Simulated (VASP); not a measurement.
Calculation: revPBE GGA, VASP's PBE PAW potentials (set 64) (plane waves; VASP).

VASP ran on this input.

**POSCAR**
```
NbN
1
   -0.0000000000     2.2168228371     2.2168228371
    2.2168228371    -0.0000000000     2.2168228371
    2.2168228371     2.2168228371     0.0000000000
Nb N
1 1
Direct
  0.0000000000   0.0000000000   0.0000000000
  0.5000000000   0.5000000000   0.5000000000
```

**INCAR**
```
! general
SYSTEM   =  NbN
PREC     =  Accurate
ENCUT    =  520
LREAL    =  F   ! projection in real space or not
LASPH    =  T   ! aspherical one-centre terms

! electronic loop
EDIFF    =  1E-6
NELM     =  100   ! most electronic steps
ALGO     =  Normal   ! blocked Davidson
LMAXMIX  =  4

! smearing
ISMEAR   =  1
SIGMA    =  0.1

! functional
GGA      =  RE   ! revPBE

! ions
IBRION   =  2   ! conjugate gradients
NSW      =  60   ! most ionic steps
ISIF     =  3   ! ions, shape and volume
EDIFFG   =  -0.01   ! ionic stop

! output
LWAVE    =  F
LCHARG   =  F
```

**KPOINTS**
```
Automatic
0
G
13 13 13
0 0 0
```

POTCAR, in this order: Nb_sv N (PBE.64 set). Program: vasp_std.

Output of the run:

### OUTCAR
```
 ion  position               nearest neighbor table
   1  0.000  0.000  0.000-   2 2.22   2 2.22   2 2.22   2 2.22   2 2.22   2 2.22
   2  0.500  0.500  0.500-   1 2.22   1 2.22   1 2.22   1 2.22   1 2.22   1 2.22
  LATTYP: Found a face centered cubic cell.
 ALAT       =     4.4336456742
 Subroutine PRICEL returns:
 Original cell was already a primitive cell.
 Subroutine GETGRP returns: Found 48 space group operations
The static configuration has the point symmetry O_h .
The dynamic configuration has the point symmetry O_h .
 Subroutine INISYM returns: Found 48 space group operations
 Subroutine IBZKPT returns following result:
 Found     84 irreducible k-points:

 Following reciprocal coordinates:
            Coordinates               Weight
  0.000000  0.000000  0.000000      1.000000
  0.076923  0.000000  0.000000      8.000000
  0.153846  0.000000  0.000000      8.000000
  0.230769  0.000000  0.000000      8.000000
  0.307692  0.000000  0.000000      8.000000
  0.384615  0.000000  0.000000      8.000000
  0.461538  0.000000  0.000000      8.000000
  0.076923  0.076923  0.000000      6.000000
  0.153846  0.076923  0.000000     24.000000
  0.230769  0.076923  0.000000     24.000000
  0.307692  0.076923  0.000000     24.000000
  0.384615  0.076923  0.000000     24.000000
  0.461538  0.076923  0.000000     24.000000
 -0.461538  0.076923  0.000000     24.000000
 -0.384615  0.076923  0.000000     24.000000
 -0.307692  0.076923  0.000000     24.000000
 -0.230769  0.076923  0.000000     24.000000
 -0.153846  0.076923  0.000000     24.000000
 -0.076923  0.076923  0.000000     12.000000
  0.153846  0.153846  0.000000      6.000000
  0.230769  0.153846  0.000000     24.000000
  0.307692  0.153846  0.000000     24.000000
  0.384615  0.153846  0.000000     24.000000
  0.461538  0.153846  0.000000     24.000000
...
```

File OSZICAR:
```
       N       E                     dE             d eps       ncg     rms          rms(c)
DAV:   1     0.173235125693E+03    0.17324E+03   -0.10483E+04  2192   0.146E+03
DAV:   2    -0.130044086616E+02   -0.18624E+03   -0.18002E+03  2579   0.506E+02
DAV:   3    -0.224629060854E+02   -0.94585E+01   -0.91601E+01  3032   0.980E+01
DAV:   4    -0.230567410597E+02   -0.59383E+00   -0.57683E+00  3343   0.242E+01
DAV:   5    -0.230790908719E+02   -0.22350E-01   -0.22338E-01  3155   0.360E+00    0.124E+01
DAV:   6    -0.198393414247E+02    0.32397E+01   -0.15760E+01  3506   0.379E+01    0.453E+00
DAV:   7    -0.196923780034E+02    0.14696E+00   -0.86926E-01  3249   0.102E+01    0.263E+00
DAV:   8    -0.196810356850E+02    0.11342E-01   -0.17670E-01  3059   0.481E+00    0.827E-01
DAV:   9    -0.196775916266E+02    0.34441E-02   -0.31931E-02  3052   0.198E+00    0.452E-01
DAV:  10    -0.196778467830E+02   -0.25516E-03   -0.19232E-03  3183   0.570E-01    0.149E-01
DAV:  11    -0.196777554008E+02    0.91382E-04   -0.70132E-04  3080   0.276E-01    0.423E-02
DAV:  12    -0.196777559691E+02   -0.56829E-06   -0.44650E-05  2736   0.733E-02    0.752E-03
DAV:  13    -0.196777559226E+02    0.46490E-07   -0.30967E-06  2580   0.241E-02
   1 F= -.19677756E+02 E0= -.19677988E+02  d E =-.196778E+02
       N       E                     dE             d eps       ncg     rms          rms(c)
DAV:   1    -0.196781475227E+02   -0.39155E-03   -0.15125E-02  2354   0.181E+00    0.161E-01
DAV:   2    -0.196777796890E+02    0.36783E-03   -0.10640E-03  2735   0.472E-01    0.618E-02
DAV:   3    -0.196777016728E+02    0.78016E-04   -0.42218E-04  3855   0.210E-01    0.242E-02
DAV:   4    -0.196777105966E+02   -0.89238E-05   -0.11486E-05  2934   0.317E-02    0.149E-02
DAV:   5    -0.196777190732E+02   -0.84766E-05   -0.88544E-06  3648   0.167E-02    0.697E-03
DAV:   6    -0.196777233245E+02   -0.42514E-05   -0.36888E-06  3046   0.191E-02    0.695E-04
DAV:   7    -0.196777233041E+02    0.20419E-07   -0.29655E-07  1192   0.643E-03
   2 F= -.19677723E+02 E0= -.19677954E+02  d E =0.326185E-04
       N       E                     dE             d eps       ncg     rms          rms(c)
DAV:   1    -0.196779870372E+02   -0.26371E-03   -0.79837E-03  2329   0.131E+00    0.117E-01
DAV:   2    -0.196777991878E+02    0.18785E-03   -0.56128E-04  2740   0.342E-01    0.451E-02
DAV:   3    -0.196777589584E+02    0.40229E-04   -0.22155E-04  3917   0.153E-01    0.174E-02
DAV:   4    -0.196777609194E+02   -0.19610E-05   -0.60424E-06  2807   0.232E-02    0.107E-02
DAV:   5    -0.196777617602E+02   -0.84082E-06   -0.44646E-06  2984   0.120E-02
   3 F= -.19677762E+02 E0= -.19677994E+02  d E =-.583752E-05
```

OUTCAR:
```
------------------------ aborting loop because EDIFF is reached ----------------------------------------
  FORCE on cell =-STRESS in cart. coord.  units (eV):
  Direction    XX          YY          ZZ          XY          YZ          ZX
  --------------------------------------------------------------------------------------
  Total        0.0130234      0.0130234      0.0130234     -0.0000000     -0.0000000      0.0000000
  in kB        0.9581464      0.9581464      0.9581464     -0.0000000     -0.0000000      0.0000000
  external PRESSURE =       0.9581464 kB  Pullay stress =       0.0000000 kB
  volume of cell :       21.78
      direct lattice vectors                 reciprocal lattice vectors
     0.000000000  2.216450067  2.216450067    -0.225585953  0.225585953  0.225585953
     2.216450067  0.000000000  2.216450067     0.225585953 -0.225585953  0.225585953
     2.216450067  2.216450067 -0.000000000     0.225585953  0.225585953 -0.225585953
  FREE ENERGIE OF THE ION-ELECTRON SYSTEM (eV)
  ---------------------------------------------------
  free  energy   TOTEN  =       -19.6777617602 eV

  energy  without entropy=      -19.6784572412  energy(sigma->0) =      -19.67799359

 reached required accuracy - stopping structural energy minimisation
```
(Selected blocks of OUTCAR.)

### CONTCAR
```
NbN
   1.00000000000000
     0.0000000000000000    2.2164500673637368    2.2164500673637368
     2.2164500673637368    0.0000000000000000    2.2164500673637368
     2.2164500673637368    2.2164500673637368   -0.0000000000000000
  Nb              N
     1     1
Direct
     0.0000000000000000    0.0000000000000000    0.0000000000000000
     0.5000000000000000    0.5000000000000000    0.5000000000000000
```

The compound is NbN in the rock salt structure, the cubic δ form, which competes with hexagonal ones. This run relaxes it. Symmetry was kept, so distortions that lower it aren't found. The start is the result of an earlier pass. VASP warned that the highest band is occupied, so more bands are needed.
